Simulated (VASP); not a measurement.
All values below come from PBEsol GGA, VASP's PBE PAW potentials (set 64) (plane waves; VASP).

The input files of a VASP run:

### INCAR
```
ALGO=Normal
EDIFF=1E-6
ENCUT=180
GGA=PS
ISIF=2
ISMEAR=1
LASPH=.TRUE.
LCHARG=.FALSE.
LMAXMIX=4
LREAL=Auto
LWAVE=.FALSE.
NELM=100
PREC=Accurate
SIGMA=0.5
SYSTEM=As2S3
```

**KPOINTS**
```
Automatic mesh
0
Gamma
6 6 6
0.5 0.5 0.5
```

POSCAR:
```
As2S3
1
    5.7561770000     0.0000000000     0.0000000000
    0.0139290000     8.8673700000     0.0000000000
    2.4004610000     2.0404930000    10.0070100000
As S
8 12
Direct
  0.6073000000   0.6409600000   0.3246000000
  0.3927000000   0.3590400000   0.6754000000
  0.1798400000   0.8280800000   0.1664000000
  0.8201600000   0.1719200000   0.8336000000
  0.6237800000   0.3248700000   0.1699100000
  0.3762200000   0.6751300000   0.8300900000
  0.0665200000   0.1392800000   0.3285700000
  0.9334800000   0.8607200000   0.6714300000
  0.0964400000   0.0776400000   0.1266600000
  0.9035600000   0.9223600000   0.8733400000
  0.4936500000   0.8775900000   0.2462500000
  0.5063500000   0.1224100000   0.7537500000
  0.2455700000   0.3759900000   0.2536300000
  0.7544300000   0.6240100000   0.7463700000
  0.9400900000   0.7297700000   0.3681500000
  0.0599100000   0.2702300000   0.6318500000
  0.6979100000   0.2293200000   0.3715400000
  0.3020900000   0.7706800000   0.6284600000
  0.7449600000   0.5739400000   0.1248300000
  0.2550400000   0.4260600000   0.8751700000
```

POTCAR, in this order: As S (PBE.64 set). Program: vasp_std.

Output

OUTCAR:
```
 ion  position               nearest neighbor table
   1  0.607  0.641  0.325-  15 2.25  11 2.25  19 2.26
   2  0.393  0.359  0.675-  16 2.25  12 2.25  20 2.26
   3  0.180  0.828  0.166-  11 2.24   9 2.24  15 2.26
   4  0.820  0.172  0.834-  12 2.24  10 2.24  16 2.26
   5  0.624  0.325  0.170-  13 2.23  19 2.24  17 2.26
   6  0.376  0.675  0.830-  14 2.23  20 2.24  18 2.26
   7  0.067  0.139  0.329-  17 2.24  13 2.25   9 2.26
   8  0.933  0.861  0.671-  18 2.24  14 2.25  10 2.26
   9  0.096  0.078  0.127-   3 2.24   7 2.26
  10  0.904  0.922  0.873-   4 2.24   8 2.26
  11  0.494  0.878  0.246-   3 2.24   1 2.25
  12  0.506  0.122  0.754-   4 2.24   2 2.25
  13  0.246  0.376  0.254-   5 2.23   7 2.25
  14  0.754  0.624  0.746-   6 2.23   8 2.25
  15  0.940  0.730  0.368-   1 2.25   3 2.26
  16  0.060  0.270  0.632-   2 2.25   4 2.26
  17  0.698  0.229  0.372-   7 2.24   5 2.26
  18  0.302  0.771  0.628-   8 2.24   6 2.26
  19  0.745  0.574  0.125-   5 2.24   1 2.26
  20  0.255  0.426  0.875-   6 2.24   2 2.26
  LATTYP: Found a triclinic cell.
 ALAT       =    13.0703712375
 B/A-ratio  =     0.4403988912
 C/A-ratio  =     0.6784337475
 COS(alpha) =     0.0015708133
 COS(beta)  =     0.1570959999
 COS(gamma) =     0.6240555721
 Subroutine PRICEL returns:
 Original cell was already a primitive cell.
 Subroutine GETGRP returns: Found  2 space group operations
The static configuration has the point symmetry S_2 .
The dynamic configuration has the point symmetry S_2 .
 Subroutine INISYM returns: Found  2 space group operations
 Subroutine IBZKPT returns following result:
 Found    108 irreducible k-points:

 Following reciprocal coordinates:
            Coordinates               Weight
  0.083333  0.083333  0.083333      2.000000
...
```

OSZICAR:
```
       N       E                     dE             d eps       ncg     rms          rms(c)
DAV:   1     0.381735147894E+03    0.38174E+03   -0.25471E+04 14496   0.606E+02
DAV:   2    -0.601581037907E+02   -0.44189E+03   -0.42548E+03 18469   0.174E+02
DAV:   3    -0.954284208286E+02   -0.35270E+02   -0.34955E+02 16717   0.542E+01
DAV:   4    -0.967652149140E+02   -0.13368E+01   -0.13307E+01 20320   0.971E+00
DAV:   5    -0.967882586792E+02   -0.23044E-01   -0.23014E-01 17560   0.139E+00    0.422E+01
DAV:   6    -0.949221202492E+02    0.18661E+01   -0.40440E+00 18312   0.548E+00    0.273E+01
DAV:   7    -0.947749983854E+02    0.14712E+00   -0.20117E+00 17800   0.369E+00    0.245E+00
DAV:   8    -0.947073188734E+02    0.67680E-01   -0.28497E-01 16896   0.172E+00    0.137E+00
DAV:   9    -0.947105958140E+02   -0.32769E-02   -0.59491E-02 17672   0.668E-01    0.446E-01
DAV:  10    -0.947102517649E+02    0.34405E-03   -0.55268E-03 17928   0.244E-01    0.314E-01
DAV:  11    -0.947103319514E+02   -0.80187E-04   -0.94657E-04 16912   0.103E-01    0.111E-01
DAV:  12    -0.947103087439E+02    0.23208E-04   -0.28464E-04 20960   0.439E-02    0.705E-02
DAV:  13    -0.947103111003E+02   -0.23564E-05   -0.47682E-05 18344   0.203E-02    0.229E-02
DAV:  14    -0.947103185973E+02   -0.74970E-05   -0.21225E-05 19528   0.134E-02    0.250E-02
DAV:  15    -0.947103182039E+02    0.39336E-06   -0.43301E-06 14656   0.686E-03
   1 F= -.94710318E+02 E0= -.94779598E+02  d E =0.207839E+00
```

File OUTCAR:
```
------------------------ aborting loop because EDIFF is reached ----------------------------------------
  FORCE on cell =-STRESS in cart. coord.  units (eV):
  Direction    XX          YY          ZZ          XY          YZ          ZX
  --------------------------------------------------------------------------------------
  Total      -11.8937579    -11.8160990    -12.5126846     -0.0150570     -0.8694918     -0.0518094
  in kB      -37.3075192    -37.0639241    -39.2489258     -0.0472299     -2.7273619     -0.1625123
  external PRESSURE =     -37.8734564 kB  Pullay stress =       0.0000000 kB
  volume of cell :      510.78
      direct lattice vectors                 reciprocal lattice vectors
     5.756177000  0.000000000  0.000000000     0.173726416 -0.000272892 -0.041617491
     0.013929000  8.867370000  0.000000000     0.000000000  0.112773009 -0.022995134
     2.400461000  2.040493000 10.007010000     0.000000000  0.000000000  0.099929949
 POSITION                                       TOTAL-FORCE (eV/Angst)
 -----------------------------------------------------------------------------------
      4.28384      6.34597      3.24828        -0.283428     -0.410722      0.441229
      3.88672      4.56189      6.75873         0.283428      0.410722     -0.441229
      1.44616      7.68243      1.66517        -0.186619     -0.437837     -0.449465
      6.72441      3.22543      8.34184         0.186619      0.437837      0.449465
      4.00298      3.22744      1.70029         0.165673     -0.454526     -0.439300
      4.16759      7.68042      8.30672        -0.165673      0.454526      0.439300
      1.17356      1.90549      3.28800         0.277690     -0.421491      0.435756
      6.99701      9.00237      6.71901        -0.277690      0.421491     -0.435756
      0.86025      0.94691      1.26749        -0.143107      0.252674     -0.445106
      7.31032      9.96095      8.73952         0.143107     -0.252674      0.445106
      3.44487      8.28439      2.46423         0.202378      0.479015      0.023136
      4.72569      2.62348      7.54278        -0.202378     -0.479015     -0.023136
      2.02761      3.85157      2.53808        -0.195382      0.485325      0.032316
      6.14296      7.05629      7.46893         0.195382     -0.485325     -0.032316
      6.30522      7.22235      3.68408         0.225620      0.113649      0.432900
      1.86535      3.68551      6.32293        -0.225620     -0.113649     -0.432900
      4.91235      2.79159      3.71800        -0.221325      0.123128      0.418839
      3.25821      8.11627      6.28901         0.221325     -0.123128     -0.418839
      4.59577      5.34405      1.24918         0.126811      0.247617     -0.436900
      3.57480      5.56381      8.75783        -0.126811     -0.247617      0.436900
 -----------------------------------------------------------------------------------
    total drift:                               -0.000000      0.000000     -0.000000
  FREE ENERGIE OF THE ION-ELECTRON SYSTEM (eV)
  ---------------------------------------------------
  free  energy   TOTEN  =       -94.7103182039 eV

  energy  without entropy=      -94.9181571009  energy(sigma->0) =      -94.77959784
```
(Selected blocks of OUTCAR.)

At this cut-off the stress carries a Pulay error, which pulls relaxed volumes low.

The structure comes from a computed database's As2S3 entry; how it stands against other phases isn't given here. The cell was not relaxed at this level. The run is one of a series of settings (ENCUT = 180, ISMEAR = 1, SIGMA = 0.5, KPOINTS 6×6×6 Γ-centred mesh shifted by (0.5, 0.5, 0.5) against the base run), some of them coarse on purpose.
